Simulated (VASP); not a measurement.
# EuIr (Fm-3m) in VASP: notebook

The runs below take EuIr through relaxation of cell and atoms, single point, with PBE.

Everything below comes from runs of VASP 6.6.1. Logs are shortened: lines on timing, memory, paths and dates and some standing lists are left out, and cuts for length are marked.

### 1 The crystal as given

Symmetry: Fm-3m, No. 225, cubic system. Conventional cell: a = 5.557 Å, b = 5.557 Å, c = 5.557 Å, α = 90.00°, β = 90.00°, γ = 90.00°. Eu (site symmetry m-3m) is surrounded by 6 Ir at 2.78 Å. Around Ir (site symmetry m-3m) lie 6 Eu at 2.78 Å.

The cell was built by a generator and needn't be a form met in nature.

### 2 Relaxation of cell and atoms, PBE, collinear spin, typed start

File INCAR:

```
PREC     = Accurate       # precision mode
ENCUT    = 600            # plane-wave cutoff, eV
EDIFF    = 1E-7           # SCF threshold, eV
ISMEAR   = -1             # smearing method
SIGMA    = 0.1            # smearing width, eV
LREAL    = F              # projectors in reciprocal space
LASPH    = T              # aspherical terms in the spheres
NELM     = 150            # most SCF steps
ALGO     = Normal         # electronic algorithm
ISIF     = 3              # what is computed and relaxed
LWAVE    = F              # write WAVECAR
LCHARG   = F              # write CHGCAR
ISPIN    = 2              # spin polarisation
MAGMOM   = 6.3 6.3 -0.4 -0.4 # initial moments
LORBIT   = 11             # projections on sites
LMAXMIX  = 6              # l up to which the mixer works
GGA      = PE             # functional
IBRION   = 2              # ionic algorithm
NSW      = 60             # ionic steps
EDIFFG   = -0.01          # ionic threshold
```

File KPOINTS:

```
Automatic mesh
0
Gamma
  6 6 3
```

File POSCAR:

```
EuIr
1.0
    0.0000000000      2.7785423400      2.7785423400
    2.7785423400      0.0000000000      2.7785423400
    5.5570846800      5.5570846800      0.0000000000
Eu Ir
2 2
Direct
    0.0000000000      0.0000000000      0.0000000000
    0.0000000000      0.0000000000      0.5000000000
    0.5000000000      0.5000000000      0.2500000000
    0.5000000000      0.5000000000      0.7500000000
```

Potentials or basis: VASP PAW PBE potentials, release 64 (Eu, Ir).

The run is started by

```sh
cat potpaw_PBE.64/Eu/POTCAR potpaw_PBE.64/Ir/POTCAR > POTCAR
mpirun -np 1 vasp_std > vasp.out
```

OUTCAR:

```text
PREC = Accurate
   ENCUT = 600
   EDIFF = 1E-7
   ISMEAR = -1
   LREAL = F
   LASPH = T
   NELM = 150
   ISIF = 3
   ISPIN = 2
   LORBIT = 11
   GGA = PE
   IBRION = 2
   NSW = 60
   EDIFFG = -0.01

 ion  position               nearest neighbor table
   1  0.000  0.000  0.000-   4 2.78   3 2.78   4 2.78   3 2.78   4 2.78   3 2.78
   2  0.000  0.000  0.500-   3 2.78   3 2.78   4 2.78   3 2.78   4 2.78   4 2.78
   3  0.500  0.500  0.250-   1 2.78   1 2.78   2 2.78   1 2.78   2 2.78   2 2.78
   4  0.500  0.500  0.750-   2 2.78   1 2.78   2 2.78   1 2.78   2 2.78   1 2.78

  LATTYP: Found a trigonal (rhomboedric) cell.
 ALAT       =     6.8060109617
 COS(alpha) =     0.8333333333

  Lattice vectors:

 A1 = (   5.5570846800,   2.7785423400,  -2.7785423400)
 A2 = (   2.7785423400,   2.7785423400,  -5.5570846800)
 A3 = (   2.7785423400,   5.5570846800,  -2.7785423400)

Analysis of symmetry for initial positions (statically):
=====================================================================
 Subroutine PRICEL returns following result:

  LATTYP: Found a face centered cubic cell.
 ALAT       =     5.5570846800
[... 12 lines left out ...]
 Subroutine GETGRP returns: Found 12 space group operations
 (whereof 12 operations were pure point group operations)
 out of a pool of 12 trial point group operations.

The static configuration has the point symmetry D_3d.

Analysis of symmetry for dynamics (positions and initial velocities):
=====================================================================
 Subroutine PRICEL returns following result:

  LATTYP: Found a face centered cubic cell.
 ALAT       =     5.5570846800
[... 12 lines left out ...]
 Subroutine GETGRP returns: Found 12 space group operations
 (whereof 12 operations were pure point group operations)
 out of a pool of 12 trial point group operations.

The dynamic configuration has the point symmetry D_3d.

Analysis of structural, dynamic, and magnetic symmetry:
=====================================================================
 Subroutine PRICEL returns following result:

  LATTYP: Found a face centered cubic cell.
 ALAT       =     5.5570846800
[... 12 lines left out ...]
 Subroutine GETGRP returns: Found 12 space group operations
 (whereof 12 operations were pure point group operations)
 out of a pool of 12 trial point group operations.

[... 149 lines left out ...]

 number of electron      51.9999996 magnetization       9.8552996

 number of electron      51.9999993 magnetization      12.0049437

 Free energy of the ion-electron system (eV)
  ---------------------------------------------------
  ext. energy  EPLUGINS =         0.00000000
  ---------------------------------------------------
  free energy    TOTEN  =       -40.19467369 eV

  energy without entropy =      -39.95886147  energy(sigma->0) =      -40.07676758

------------------------ aborting loop because EDIFF is reached ----------------------------------------

  FORCE on cell =-STRESS in cart. coord.  units (eV):
  Direction    XX          YY          ZZ          XY          YZ          ZX
  --------------------------------------------------------------------------------------
  -------------------------------------------------------------------------------------
  Total        6.0914148      6.0914148      6.0914148      0.0000004     -0.0000004     -0.0000004
  in kB      113.7411744    113.7411744    113.7411744      0.0000068     -0.0000068     -0.0000068
  external PRESSURE =     113.7411744 kB  Pullay stress =       0.0000000 kB
[... 27 lines left out ...]
 number of electron      51.9999998 magnetization      -0.0485675

 number of electron      52.0000009 magnetization       3.5430671

------------------------ aborting loop EDIFF was not reached (unconverged)  ----------------------------

  FORCE on cell =-STRESS in cart. coord.  units (eV):
  Direction    XX          YY          ZZ          XY          YZ          ZX
  --------------------------------------------------------------------------------------
  -------------------------------------------------------------------------------------
  Total       -1.3471945     -1.3471945     -1.3471945      0.2284399     -0.2284399     -0.2284399
  in kB      -20.3359435    -20.3359435    -20.3359435      3.4483077     -3.4483077     -3.4483077
  external PRESSURE =     -20.3359435 kB  Pullay stress =       0.0000000 kB
[... 105 lines left out ...]
--------------------------------------- Ionic step        5  -------------------------------------------

 number of electron      51.9999999 magnetization      11.9717357

 Free energy of the ion-electron system (eV)
  ---------------------------------------------------
  ext. energy  EPLUGINS =         0.00000000
  ---------------------------------------------------
  free energy    TOTEN  =       -40.54566928 eV

  energy without entropy =      -40.27529991  energy(sigma->0) =      -40.41048459

 E-fermi :   3.5546     XC(G=0): -10.9861

 val. band max:        3.5000700656   @ k =   0.5000   0.0000   0.0000
 cond. band min:       3.5691550177   @ k =   0.0000   0.0000   0.0000
 fundamental gap:      0.0690849521
 Fermi energy:         3.5546465491

 spin component 1

 k-point     1 :       0.0000    0.0000    0.0000
  band No.  band energies     occupation
      1     -37.2413      1.00000
      2     -37.2200      1.00000
      3     -16.0887      1.00000
      4     -15.8332      1.00000
      5     -15.8332      1.00000
      6     -15.7423      1.00000
[... 629 lines left out ...]
     36       5.0699      0.00000
     37       6.4510      0.00000
 Fermi energy:         3.5546465491

 spin component 2

 k-point     1 :       0.0000    0.0000    0.0000
  band No.  band energies     occupation
      1     -34.3425      1.00000
      2     -34.3138      1.00000
      3     -14.1043      1.00000
      4     -13.7680      1.00000
      5     -13.7680      1.00000
      6     -13.6446      1.00000
[... 660 lines left out ...]
  FREE ENERGIE OF THE ION-ELECTRON SYSTEM (eV)
  ---------------------------------------------------
  free  energy   TOTEN  =       -40.5456692762 eV

  energy  without entropy=      -40.2752999055  energy(sigma->0) =      -40.41048459

 reached required accuracy - stopping structural energy minimisation

 total charge

# of ion       s       p       d       f       tot
--------------------------------------------------
    1        2.073   5.703   0.583   6.366  14.726
    2        2.073   5.703   0.583   6.366  14.726
    3        0.817   0.134   7.284   0.000   8.234
    4        0.817   0.134   7.284   0.000   8.234
--------------------------------------------------
tot          5.780  11.673  15.733  12.733  45.919

 magnetization (x)

# of ion       s       p       d       f       tot
--------------------------------------------------
    1       -0.001  -0.101   0.113   6.254   6.264
    2       -0.001  -0.101   0.113   6.254   6.264
    3       -0.045   0.033  -0.576   0.000  -0.588
    4       -0.045   0.033  -0.576   0.000  -0.588
--------------------------------------------------
tot         -0.093  -0.136  -0.926  12.507  11.353
```

OSZICAR:

```text
N       E                     dE             d eps       ncg     rms          rms(c)
DAV:   1     0.447055270994E+03    0.44706E+03   -0.20225E+04  3302   0.691E+03
DAV:   2     0.961539335185E+02   -0.35090E+03   -0.30942E+03  3188   0.613E+02
DAV:   3    -0.167665893461E+02   -0.11292E+03   -0.10178E+03  3540   0.260E+02
[... 328 lines left out ...]
DAV:  16    -0.405456708643E+02    0.14533E-05   -0.31244E-06  4376   0.312E-02    0.896E-02
DAV:  17    -0.405456710046E+02   -0.14026E-06   -0.44328E-07  2780   0.888E-03    0.544E-02
DAV:  18    -0.405456706052E+02    0.39939E-06   -0.61303E-07  3114   0.871E-03    0.334E-02
DAV:  19    -0.405456702162E+02    0.38904E-06   -0.18529E-07  2295   0.741E-03    0.252E-02
DAV:  20    -0.405456692074E+02    0.10088E-05   -0.19292E-06  3756   0.385E-02    0.121E-02
DAV:  21    -0.405456692762E+02   -0.68776E-07   -0.57859E-07  2566   0.840E-03
   5 F= -.40545669E+02 E0= -.40410485E+02  d E =-.350996E+00  mag=    11.9718
```

CONTCAR:

```text
EuIr
   1.00000000000000
    -0.0000000000000000    2.8936813378103374    2.8936813378103374
     2.8936813378103374   -0.0000000000000000    2.8936813378103374
     5.7873627030906354    5.7873627030906354   -0.0000000274699601
  Eu              Ir
     2     2
Direct
     0.0000000000000000    0.0000000000000000    0.0000000000000000
     0.0000000000000000    0.0000000000000000    0.5000000000000000
     0.5000000000000000    0.5000000000000000    0.2500000000000000
     0.5000000000000000    0.5000000000000000    0.7500000000000000

  0.00000000E+00  0.00000000E+00  0.00000000E+00
  0.00000000E+00  0.00000000E+00  0.00000000E+00
  0.00000000E+00  0.00000000E+00  0.00000000E+00
  0.00000000E+00  0.00000000E+00  0.00000000E+00
```

Run time: 77 min. Hardware: 1 thread of Intel Xeon Platinum 8488C (Sapphire Rapids), shared host; peak memory 0.42 GiB.

What came out:

```yaml
Free_energy: -40.5457 eV
Relaxed_volume: 24.23 Å³/atom
Relaxed_cell: a = 4.092 Å, b = 4.092 Å, c = 8.185 Å, α = 60.00°, β = 60.00°, γ = 60.00°
Space_group_after_relaxing_to_0.05_Å: Fm-3m (No. 225)
Energy_gained_by_relaxing: 87.7 meV/atom
Ionic_steps: 5
Pressure_after_relaxing: 0.0 GPa
Band_gap_on_the_k_mesh: none (metal or under the smearing width)
Net_moment: 11.97 μB per cell
Site_moments: Eu +6.26; Ir -0.59 μB
Valence_electrons_inside_the_program's_atomic_spheres: Eu 14.73; Ir 8.23
```

Step by step:
| step | energy change (eV) | largest force (eV/Å) | pressure (GPa) | volume (Å³) |
| --- | --- | --- | --- | --- |
| 1 | 0.0000 | 0.0000 | 11.37 | 85.80 |
| 2 | 7.8905 | 0.0000 | -2.03 | 106.14 |
| 3 | -0.2936 | 0.0000 | -3.30 | 102.24 |
| 4 | -0.3492 | 0.0000 | -0.63 | 97.84 |
| 5 | -0.3510 | 0.0000 | 0.00 | 96.92 |

Final structure:
```cif
data_structure
_symmetry_space_group_name_H-M 'P 1'
_symmetry_Int_Tables_number 1
_cell_length_a 4.0923
_cell_length_b 4.0923
_cell_length_c 8.1846
_cell_angle_alpha 60.000
_cell_angle_beta 60.000
_cell_angle_gamma 60.000
_cell_volume 96.92
loop_
_atom_site_label
_atom_site_type_symbol
_atom_site_fract_x
_atom_site_fract_y
_atom_site_fract_z
_atom_site_occupancy
Eu1 Eu 0.00000 0.00000 0.00000 1
Eu2 Eu 0.00000 0.00000 0.50000 1
Ir1 Ir 0.50000 0.50000 0.25000 1
Ir2 Ir 0.50000 0.50000 0.75000 1
```

Levels at points of the mesh, in eV from the Fermi level:
Spin up:
```tsv
k point	band 28	band 29	band 30	band 31	band 32	band 33	band 34	band 35	band 36	band 37
(0.00, 0.00, 0.00)	-0.48	-0.47	-0.47	-0.05	-0.05	0.36	0.36	0.86	1.94	1.94
(0.50, 0.00, 0.00)	-0.47	-0.19	-0.19	-0.05	-0.05	0.36	0.36	0.86	1.70	1.94
```
Spin down:
```csv
k point,band 16,band 17,band 18,band 19,band 20,band 21,band 22,band 23,band 24,band 25
"(0.00, 0.00, 0.00)",-1.17,-1.17,-0.78,-0.73,-0.73,0.01,2.50,2.50,3.82,3.82
"(0.50, 0.00, 0.00)",-0.78,-0.73,-0.73,-0.57,-0.57,0.01,2.07,2.50,2.50,3.81
```

Caveat: without U or exact exchange the f levels are misplaced, which can close gaps and shift moments and volumes. The run has no spin-orbit coupling, so splittings on Eu, Ir are missing.

(Continued in part 2 of 2.)
